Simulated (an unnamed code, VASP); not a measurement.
# Al31B5N36 (random alloy of the wurtzite AlN-BN line, x = 0.1389) in two plane-wave programs, part 2 of 2

Aim: how closely do two programs agree when they are given the same cell, functional and k mesh? Of the first pair: The structure shown is the start of the unnamed-code relaxation below; VASP solves that cell, so the two are compared at the walk's first step.

VASP 6.6.1 and the unnamed code.

So far: Set-up; the unnamed code: relaxation, PBE.

## (3) VASP: single point, PBE, start cell, pair 1

Level of this step: PBE; plane waves and PAW (Al, N, B) (VASP).

The same cell, functional, mesh and smearing now go to VASP, with its own data sets.

Lines of VASP's logs that name or quote its potential files are left out.

Contents of INCAR:

```
SYSTEM = Al31B5N36
PREC = Accurate
ENCUT = 520
EDIFF = 1E-06
NELM = 120
ISMEAR = -1
SIGMA = 0.025
LREAL = Auto
ALGO = Normal
GGA = PE
NBANDS = 200
LORBIT = 11
LWAVE = .FALSE.
LCHARG = .FALSE.
ISIF = 2
LASPH = .TRUE.
GGA_COMPAT = .FALSE.
EFERMI = MIDGAP
KPAR = 8
```

Contents of POSCAR:

```
Al31B5N36
1.0
    9.1523100000      0.0000000000      0.0000000000
   -4.5761600000      7.9261300000      0.0000000000
    0.0000000000      0.0000000000      9.8203800000
Al N B
31 36 5
Direct
    0.0027751459      0.9984570023      0.9989226486
    0.1139616975      0.2202966643      0.2506522151
    0.9988076317      0.9990247447      0.5023125378
    0.1119437091      0.2236905022      0.7477612883
    0.0011155296      0.3316120225      0.9997474639
    0.1090969487      0.5545455348      0.2485952682
    0.9978546616      0.3339208416      0.5033817429
    0.1116089934      0.5598318473      0.7501033565
    0.0010360718      0.6682201781      0.0006109743
    0.9999303503      0.6698350898      0.5010396746
    0.1155031927      0.8927181361      0.7544514571
    0.3347901944      0.0022078871      0.0006415230
    0.4459116870      0.2241446961      0.2495524613
    0.3339250575      0.0003027959      0.4986263261
    0.4473059211      0.2226937989      0.7492378095
    0.3326462133      0.3334414147      0.9987393563
    0.4460817413      0.5570562179      0.2477704529
    0.3327865636      0.3334161817      0.4972007193
    0.3323021280      0.6647127917      0.0025864580
    0.3313406007      0.6680561636      0.5016099173
    0.4462640473      0.8890088858      0.7496247599
    0.6679971049      0.0003532619      0.0001629265
    0.7740263667      0.2160827541      0.2521185535
    0.6662268621      0.9997060356      0.5000417499
    0.7779546528      0.2214699986      0.7510096351
    0.7775908037      0.5549744958      0.2527091620
    0.6642802702      0.3341227055      0.5010193088
    0.7793091787      0.5561604465      0.7505717701
    0.6722344661      0.6694692113      0.0013441435
    0.7808669276      0.8915195688      0.2491756938
    0.7753667153      0.8855014995      0.7522723153
    0.1098558101      0.2244096425      0.0545905556
    0.0012957005      0.0036840173      0.3050798442
    0.1084890620      0.2217854110      0.5574937019
    0.0036375866      0.0022709696      0.8103046929
    0.1087318877      0.5548861803      0.0603642629
    0.9973138086      0.3316372555      0.3092548354
    0.1124977158      0.5550754277      0.5574733361
    0.9988531111      0.3338199096      0.8135632226
    0.1089021183      0.8860061594      0.0585720715
    0.0023897718      0.6673874892      0.3110775754
    0.1110787979      0.8901191376      0.5591229667
    0.9951362644      0.6630221811      0.8082477460
    0.4396340026      0.2214447656      0.0609548714
    0.3331329685      0.0004668104      0.3101101994
    0.4454210902      0.2225297844      0.5615770469
    0.3324742589      0.0010724023      0.8094391459
    0.4454142701      0.5544319864      0.0617695038
    0.3346375335      0.3351951078      0.3073404491
    0.4462004824      0.5576870427      0.5575344335
    0.3312163064      0.3361539616      0.8101112177
    0.4464064073      0.8842020002      0.0618000525
    0.3349867484      0.6662141550      0.3080532525
    0.4437321292      0.8901948366      0.5569540079
    0.3342136511      0.6688636194      0.8108138382
    0.7794209408      0.2228073473      0.0606697501
    0.6720030997      0.0011102518      0.3090715431
    0.7746723837      0.2209148727      0.5572493121
    0.6675226054      0.0024854500      0.8097140844
    0.7829413416      0.5619388024      0.0587655468
    0.6668932350      0.3350437099      0.3086336781
    0.7804628265      0.5552772917      0.5580232130
    0.6679686543      0.3362548936      0.8100297544
    0.7749798139      0.8904093170      0.0601300561
    0.6677674487      0.6652553011      0.3132567172
    0.7744159258      0.8860692419      0.5632572263
    0.6638237187      0.6635520740      0.8110582279
    0.1113907085      0.8903714675      0.2517112372
    0.4435517994      0.5522367158      0.7499200642
    0.4484327497      0.8897406427      0.2475566119
    0.6690529539      0.3285462136      0.9986782589
    0.6615270393      0.6622147252      0.4966406595
```

Contents of KPOINTS:

```
Automatic mesh
0
Gamma
2 2 2
0 0 0
```

The projector-augmented-wave data sets are Al, N and B (PBE family, release 64).

The run is started by

```sh
$ mpirun -np 8 vasp_std
```

Numbers of over 12 decimals in the logs are rounded to 6 here.

The program printed:

```text
[banner, memory and clock lines left out]
running    8 mpi-ranks, on    1 nodes
[...]
|                                                                             |
|           W    W    AA    RRRRR   N    N  II  N    N   GGGG   !!!           |
|           W    W   A  A   R    R  NN   N  II  NN   N  G    G  !!!           |
|           W    W  A    A  R    R  N N  N  II  N N  N  G       !!!           |
|           W WW W  AAAAAA  RRRRR   N  N N  II  N  N N  G  GGG   !            |
|           WW  WW  A    A  R   R   N   NN  II  N   NN  G    G                |
|           W    W  A    A  R    R  N    N  II  N    N   GGGG   !!!           |
|                                                                             |
|     For optimal performance we recommend to set                             |
|       NCORE = 2 up to number-of-cores-per-socket                            |
|     NCORE specifies how many cores store one orbital (NPAR=cpu/NCORE).      |
|     This setting can greatly improve the performance of VASP for DFT.       |
|     The default, NCORE=1 might be grossly inefficient on modern             |
|     multi-core architectures or massively parallel machines. Do your        |
|     Unfortunately you need to use the default for GW and RPA                |
|     calculations (for HF NCORE is supported but not extensively tested      |
|     yet).                                                                   |
|                                                                             |

 LDA part: xc-table for (Slater+PW92), standard interpolation
 POSCAR, INCAR and KPOINTS ok, starting setup
[...]
entering main loop
       N       E                     dE             d eps       ncg     rms          rms(c)
DAV:   1     0.120726738572E+04    0.12073E+04   -0.13557E+05  3200   0.131E+03
DAV:   2    -0.486619137287E+03   -0.16939E+04   -0.16159E+04  3968   0.272E+02
DAV:   3    -0.611660671632E+03   -0.12504E+03   -0.12402E+03  3928   0.767E+01
DAV:   4    -0.613604569611E+03   -0.19439E+01   -0.19369E+01  3856   0.102E+01
[...]
DAV:  15    -0.532057118036E+03    0.23242E-05   -0.93441E-05  4184   0.302E-02    0.985E-03
DAV:  16    -0.532057119865E+03   -0.18294E-05   -0.22232E-05  3976   0.146E-02    0.786E-03
DAV:  17    -0.532057120313E+03   -0.44748E-06   -0.33769E-06  3032   0.606E-03
   1 F= -.53205712E+03 E0= -.53205712E+03  d E =0.000000E+00
```

Parts of OUTCAR (step 3):

```text
 POSITION                                       TOTAL-FORCE (eV/Angst)
 -----------------------------------------------------------------------------------
     -4.54370      7.91390      9.80980        -0.960793      0.519130      0.606049
      0.03490      1.74610      2.46150        -0.671954      1.118487     -0.873821
      4.56970      7.91840      4.93290        -0.027979     -0.570255     -0.567261
      0.00090      1.77300      7.34330        -0.523553      0.333075      0.321256
     -1.50730      2.62840      9.81790        -0.859114      0.900824      0.148219
     -1.53920      4.39540      2.44130         0.415422      0.453230      0.125915
      7.60460      2.64670      4.94340         0.015241     -0.095886     -0.911593
     -1.54040      4.43730      7.36630         0.514218     -0.969698     -0.012358
     -3.04840      5.29640      0.00600         0.421863     -0.926411     -0.103252
      6.08640      5.30920      4.92040         0.386020      0.224754     -0.350335
     -3.02810      7.07580      7.40900        -0.681989     -0.946280     -1.177997
      3.05400      0.01750      0.00630         0.585313     -0.614396      0.669884
      3.05540      1.77660      2.45070         0.249305     -0.060264     -0.181338
      3.05480      0.00240      4.89670        -0.277085     -0.273109      0.290799
[...]
-----------------------------------------------------------------------------------
    total drift:                                0.010411      0.009547     -0.022646

  FREE ENERGIE OF THE ION-ELECTRON SYSTEM (eV)
  ---------------------------------------------------
  free  energy   TOTEN  =      -532.0571203129 eV

  energy  without entropy=     -532.0571203129  energy(sigma->0) =     -532.05712031
```

The run ends at a pressure of 4.98 GPa, with forces up to 4.0 eV/Å.

## (4) Side by side

Known differences besides the potentials themselves: the cutoff is 420 eV in the unnamed code and 520 eV in VASP (PREC = Accurate, projectors in real space). Total energies have different zeros and are not compared.

Forces on 8 of the 72 atoms, those with the largest forces and the largest differences (eV/Å; atoms numbered as in POSCAR):

```csv
atom,"unnamed code x, y, z","VASP x, y, z"
N33,"3.155, -2.384, 0.246","3.146, -2.383, 0.256"
N41,"-0.478, 3.276, -1.077","-0.480, 3.264, -1.073"
N44,"3.057, 1.272, -1.220","3.049, 1.268, -1.214"
N45,"-0.146, -2.820, -2.392","-0.147, -2.807, -2.385"
N50,"2.794, 1.142, 2.011","2.783, 1.136, 2.003"
N51,"0.863, 2.958, -1.691","0.867, 2.948, -1.687"
N56,"-3.233, 1.359, -1.147","-3.224, 1.355, -1.142"
N57,"-3.152, -2.129, -0.484","-3.146, -2.126, -0.478"
```

The forces differ by 4.3 meV/Å r.m.s., which is 0.4 % of the r.m.s. force of 1.083 eV/Å (both taken over all components).

## (5) the unnamed code: relaxation, PBE

This run makes the geometry at which the two programs are then compared. The cell compared in this pair holds 715.02 Å³, against 712.39 Å³ for the pair before.

The structure compared here is the end of the unnamed-code relaxation.

This is the run of step 2 again, met here at its other cell.

## (6) VASP: single point, PBE, relaxed cell, pair 2

The same cell, functional, mesh and smearing now go to VASP, with its own data sets.

INCAR: that of step 3 with these lines changed.

```diff
@@ -2,3 +2,3 @@
 PREC = Accurate
-ENCUT = 520
+ENCUT = 600
 EDIFF = 1E-06
```

Contents of POSCAR:

```
Al31B5N36
1.0
    9.1702740000      0.0029680000      0.0037450000
   -4.5825710000      7.9430760000      0.0122590000
    0.0040180000      0.0175090000      9.8144470000
Al N B
31 36 5
Direct
    0.9999700000      0.9968000000      0.0055600000
    0.1153100000      0.2194300000      0.2491200000
    0.0004500000      0.9935200000      0.4951300000
    0.1146400000      0.2257800000      0.7497200000
    0.9968100000      0.3347800000      0.9998300000
    0.1181000000      0.5675500000      0.2489500000
    0.9981100000      0.3322900000      0.4980500000
    0.1162500000      0.5556800000      0.7481500000
    0.9956700000      0.6622600000      0.0039700000
    0.9978500000      0.6731500000      0.4950600000
    0.1130800000      0.8889700000      0.7508000000
    0.3370300000      0.0006800000      0.0138100000
    0.4461200000      0.2208600000      0.2457300000
    0.3325700000      0.9974800000      0.4904700000
    0.4471200000      0.2245500000      0.7571600000
    0.3427800000      0.3415800000      0.9945400000
    0.4479700000      0.5624500000      0.2571500000
    0.3411100000      0.3396600000      0.5075600000
    0.3384400000      0.6658200000      0.9998200000
    0.3427800000      0.6729500000      0.5015500000
    0.4453100000      0.8860600000      0.7511300000
    0.6631900000      0.0006300000      0.0072100000
    0.7693400000      0.2219600000      0.2445400000
    0.6606900000      0.9955600000      0.4951200000
    0.7756200000      0.2220700000      0.7566800000
    0.7757500000      0.5581200000      0.2508800000
    0.6652900000      0.3380000000      0.5014800000
    0.7702800000      0.5550200000      0.7515700000
    0.6608700000      0.6592400000      0.9965000000
    0.7747100000      0.8832900000      0.2571000000
    0.7706100000      0.8814100000      0.7456200000
    0.1152000000      0.2237000000      0.0558200000
    0.0145000000      0.9876300000      0.3008300000
    0.1096600000      0.2196900000      0.5567600000
    0.9979100000      0.9972900000      0.8108600000
    0.1146500000      0.5571000000      0.0574200000
    0.9978500000      0.3322200000      0.3041800000
    0.1116000000      0.5577200000      0.5535400000
    0.0004800000      0.3337300000      0.8085300000
    0.1099900000      0.8860500000      0.0789800000
    0.0098000000      0.6912300000      0.2989800000
    0.1149600000      0.8904100000      0.5608100000
    0.9987100000      0.6656800000      0.8102600000
    0.4694700000      0.2367800000      0.0506200000
    0.3233200000      0.9803300000      0.2924200000
    0.4443200000      0.2182500000      0.5630900000
    0.3326600000      0.9967300000      0.8198000000
    0.4464200000      0.5561500000      0.0672800000
    0.3363400000      0.3356500000      0.3133300000
    0.4693200000      0.5699400000      0.5704900000
    0.3481700000      0.3608400000      0.7983300000
    0.4429100000      0.8842100000      0.0797300000
    0.3467100000      0.6929600000      0.3057500000
    0.4438300000      0.8919700000      0.5619000000
    0.3481700000      0.6549200000      0.8016500000
    0.7644200000      0.2351900000      0.0510000000
    0.6409700000      0.9902000000      0.2997100000
    0.7753800000      0.2214400000      0.5616500000
    0.6660400000      0.9974300000      0.8137700000
    0.7634800000      0.5321100000      0.0537700000
    0.6667000000      0.3358200000      0.3124600000
    0.7669300000      0.5690500000      0.5553300000
    0.6676400000      0.3353600000      0.8290500000
    0.7751300000      0.8829600000      0.0635100000
    0.6645000000      0.6647600000      0.3350300000
    0.7667900000      0.8671500000      0.5487600000
    0.6411000000      0.6545500000      0.8042900000
    0.1110700000      0.8833800000      0.2423900000
    0.4535600000      0.5611300000      0.7445200000
    0.4375700000      0.8827400000      0.2438000000
    0.6660900000      0.3342600000      0.9965600000
    0.6671300000      0.6670500000      0.5026200000
```

KPOINTS is that of step 3.

The run is started by

```sh
$ mpirun -np 8 vasp_std
```

The program printed:

```text
[banner, memory and clock lines left out]
running    8 mpi-ranks, on    1 nodes
[...]
[... a notice as in an earlier step ...]

 LDA part: xc-table for (Slater+PW92), standard interpolation
 POSCAR, INCAR and KPOINTS ok, starting setup
[...]
entering main loop
       N       E                     dE             d eps       ncg     rms          rms(c)
DAV:   1     0.132901490162E+04    0.13290E+04   -0.14739E+05  3200   0.148E+03
DAV:   2    -0.475120497569E+03   -0.18041E+04   -0.17141E+04  3992   0.297E+02
DAV:   3    -0.615364986944E+03   -0.14024E+03   -0.13903E+03  3952   0.907E+01
DAV:   4    -0.617657945142E+03   -0.22930E+01   -0.22842E+01  3816   0.121E+01
[...]
DAV:  14    -0.540670931775E+03   -0.86745E-05   -0.87932E-05  3848   0.224E-02    0.161E-02
DAV:  15    -0.540670933137E+03   -0.13616E-05   -0.20191E-05  3880   0.981E-03    0.574E-03
DAV:  16    -0.540670933856E+03   -0.71933E-06   -0.72087E-06  3672   0.618E-03
   1 F= -.54067093E+03 E0= -.54067093E+03  d E =0.000000E+00
```

From OUTCAR (step 6):

```text
 POSITION                                       TOTAL-FORCE (eV/Angst)
 -----------------------------------------------------------------------------------
      4.60211      7.92072      0.07053        -0.002700     -0.001071      0.000304
      0.05287      1.74765      2.44810        -0.002837     -0.000541     -0.005661
     -4.54676      7.90028      4.87161         0.000429     -0.000304     -0.002303
      0.01964      1.80685      7.36128        -0.004452      0.000535     -0.000682
      7.61089      2.67965      9.82062         0.002226      0.000870     -0.003081
     -1.51683      4.51280      2.45071        -0.000099     -0.004101     -0.003985
      7.63220      2.65109      4.89590        -0.000995      0.002254     -0.002235
     -1.47739      4.42725      7.34993        -0.004074     -0.002216     -0.000054
      6.09573      5.26341      0.05081         0.000815      0.001558      0.002047
      6.06779      5.35851      4.87073         0.004440     -0.000686     -0.001667
     -3.03378      7.07464      7.38001         0.002770     -0.001407     -0.002110
      3.08760      0.00664      0.13681        -0.000655     -0.003057     -0.001705
      3.07992      1.75993      2.41608        -0.000612      0.007023     -0.003448
     -1.51929      7.93263      4.82717         0.002833      0.001045      0.002813
[...]
-----------------------------------------------------------------------------------
    total drift:                                0.004199      0.001913     -0.013213

  FREE ENERGIE OF THE ION-ELECTRON SYSTEM (eV)
  ---------------------------------------------------
  free  energy   TOTEN  =      -540.6709338560 eV

  energy  without entropy=     -540.6709338560  energy(sigma->0) =     -540.67093386
```

The run ends at a pressure of -0.37 GPa, with forces up to 0.022 eV/Å.

## (7) Side by side

What differs besides the data sets and the points named for the pairs above, as far as they apply: the cutoff is 420 eV in the unnamed code and 600 eV in VASP (PREC = Accurate, projectors in real space). Total energies have different zeros and are not compared.

The two programs side by side:

```csv
quantity,unnamed code,VASP,difference
pressure (GPa),0.01,-0.37,+0.38
gap on the k mesh (eV),4.014,4.018,-0.005
```

The largest component of a force difference here is 20 meV/Å. A gap on the mesh is an upper bound, since the band edges may lie between its points.

## (8) Summary of results

```yaml
r_m_s_force_difference_single_point_pbe_start_cell_pair_1: 0.40 % of the r.m.s. force
difference_in_gap_on_the_k_mesh_single_point_pbe_relaxed_cell_pair_2: -0.0048 eV
```

In words: The r.m.s. force difference is 0.40 % of the r.m.s. force (single point, PBE, start cell, pair 1), within the 3 % picked in this series as the mark of a large difference. How closely two codes agree says nothing of how well the functional describes the real material.

[Lines on the potential files, build, host, timing and source positions are cut from VASP's logs without a mark.]

[Logs are printed without paths, hosts, clocks, repeated set-up lines and the standing remarks that a program may print on its own settings, such as how far it seeks lower states.]

[Hosts, paths, dates, database ids (printed as entryN), source tags and the programs' standing remarks are cut or masked in the printed files.]

[VASP runs that did not converge can be left out without a line of their own.]
